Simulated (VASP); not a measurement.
OSZICAR of a VASP run on PbI₂ (space group P6_3mc):

### OSZICAR
```
       N       E                     dE             d eps       ncg     rms          rms(c)
DAV:   1     0.275577180071E+03    0.27558E+03   -0.20920E+04   660   0.127E+03
DAV:   2    -0.166578894215E+03   -0.44216E+03   -0.43486E+03   709   0.348E+02
DAV:   3    -0.224775098565E+03   -0.58196E+02   -0.56255E+02   888   0.142E+02
DAV:   4    -0.227113573794E+03   -0.23385E+01   -0.23341E+01   824   0.358E+01
DAV:   5    -0.227171074241E+03   -0.57500E-01   -0.57492E-01   894   0.555E+00    0.507E+00
DAV:   6    -0.222741105030E+03    0.44300E+01   -0.32796E+00   824   0.230E+01    0.484E+00
DAV:   7    -0.220068915385E+03    0.26722E+01   -0.38333E-01   814   0.592E+00    0.271E+00
DAV:   8    -0.220784942189E+03   -0.71603E+00   -0.40134E-01   717   0.444E+00    0.852E-01
DAV:   9    -0.217835807715E+03    0.29491E+01   -0.36428E-01   678   0.484E+00    0.467E-01
DAV:  10    -0.215461912750E+03    0.23739E+01   -0.73537E-01   660   0.503E+00    0.405E-01
DAV:  11    -0.215566167258E+03   -0.10425E+00   -0.43956E-02   752   0.163E+00    0.487E-01
DAV:  12    -0.215697935257E+03   -0.13177E+00   -0.82785E-02   663   0.204E+00    0.365E-01
DAV:  13    -0.215696715901E+03    0.12194E-02   -0.57673E-03   931   0.523E-01    0.317E-01
DAV:  14    -0.215737263993E+03   -0.40548E-01   -0.75900E-02   673   0.207E+00    0.323E-01
DAV:  15    -0.215362552859E+03    0.37471E+00   -0.33173E-01   669   0.296E+00    0.901E-01
DAV:  16    -0.215330994774E+03    0.31558E-01   -0.31746E-02   694   0.126E+00    0.990E-01
DAV:  17    -0.215338865912E+03   -0.78711E-02   -0.30400E-02   677   0.117E+00    0.108E+00
DAV:  18    -0.215351131239E+03   -0.12265E-01   -0.27987E-02   698   0.115E+00    0.133E+00
DAV:  19    -0.215300294688E+03    0.50837E-01   -0.17756E-02   785   0.895E-01    0.124E+00
DAV:  20    -0.215320356991E+03   -0.20062E-01   -0.35543E-03   738   0.369E-01    0.117E+00
DAV:  21    -0.215333749987E+03   -0.13393E-01   -0.34603E-03   735   0.370E-01    0.120E+00
DAV:  22    -0.215344128732E+03   -0.10379E-01   -0.46518E-03   762   0.394E-01    0.126E+00
DAV:  23    -0.215344542053E+03   -0.41332E-03   -0.74801E-04   844   0.147E-01    0.120E+00
DAV:  24    -0.215368656014E+03   -0.24114E-01   -0.13520E-02   694   0.754E-01    0.842E-01
DAV:  25    -0.215372859947E+03   -0.42039E-02   -0.13344E-02   679   0.794E-01    0.183E-01
DAV:  26    -0.215373559422E+03   -0.69948E-03   -0.22750E-03   866   0.325E-01    0.307E-01
DAV:  27    -0.215370028813E+03    0.35306E-02   -0.14198E-03   681   0.284E-01    0.266E-01
DAV:  28    -0.215372917457E+03   -0.28886E-02   -0.25595E-03   680   0.348E-01    0.216E-01
DAV:  29    -0.215374236648E+03   -0.13192E-02   -0.11154E-03   691   0.177E-01    0.230E-01
DAV:  30    -0.215374702979E+03   -0.46633E-03   -0.27007E-03   695   0.390E-01    0.249E-01
DAV:  31    -0.215375372200E+03   -0.66922E-03   -0.29195E-04   705   0.129E-01    0.211E-01
DAV:  32    -0.215375647418E+03   -0.27522E-03   -0.18436E-04   697   0.106E-01    0.917E-02
DAV:  33    -0.215375599380E+03    0.48038E-04   -0.81189E-05   754   0.642E-02    0.532E-02
DAV:  34    -0.215375665828E+03   -0.66448E-04   -0.39978E-05   713   0.525E-02    0.310E-02
DAV:  35    -0.215375683739E+03   -0.17911E-04   -0.11179E-05   659   0.232E-02    0.223E-02
DAV:  36    -0.215375748321E+03   -0.64582E-04   -0.15691E-05   626   0.282E-02    0.278E-02
DAV:  37    -0.215375746969E+03    0.13522E-05   -0.47475E-06   665   0.132E-02    0.271E-02
DAV:  38    -0.215375732957E+03    0.14012E-04   -0.29343E-06   561   0.124E-02    0.216E-02
DAV:  39    -0.215375748427E+03   -0.15470E-04   -0.51319E-06   619   0.135E-02    0.155E-02
DAV:  40    -0.215375751825E+03   -0.33976E-05   -0.25991E-06   601   0.791E-03    0.113E-02
DAV:  41    -0.215375753743E+03   -0.19177E-05   -0.31514E-06   609   0.979E-03    0.766E-03
DAV:  42    -0.215375757394E+03   -0.36512E-05   -0.38581E-06   668   0.103E-02    0.406E-03
DAV:  43    -0.215375757354E+03    0.39786E-07   -0.10155E-06   428   0.619E-03
   1 F= -.21537576E+03 E0= -.21537576E+03  d E =-.215376E+03
```

Which electronic solver shows in the log?

It is blocked Davidson (ALGO = Normal, or the opening steps of other solvers). The INCAR had ALGO = Normal.

Can the final energy be trusted as converged?

The calculation finished and met its thresholds. It stopped with EDIFF = 1E-6, NELM = 100, NSW = 60 and EDIFFG = -0.02 after 1 ionic step (r2SCAN meta-GGA, plane waves, VASP's PBE PAW potentials (set 64)).

The structure comes from a computed database's PbI2 entry (P6_3mc); how it stands against other phases isn't given here. It was relaxed first. The start is the result of an earlier pass.
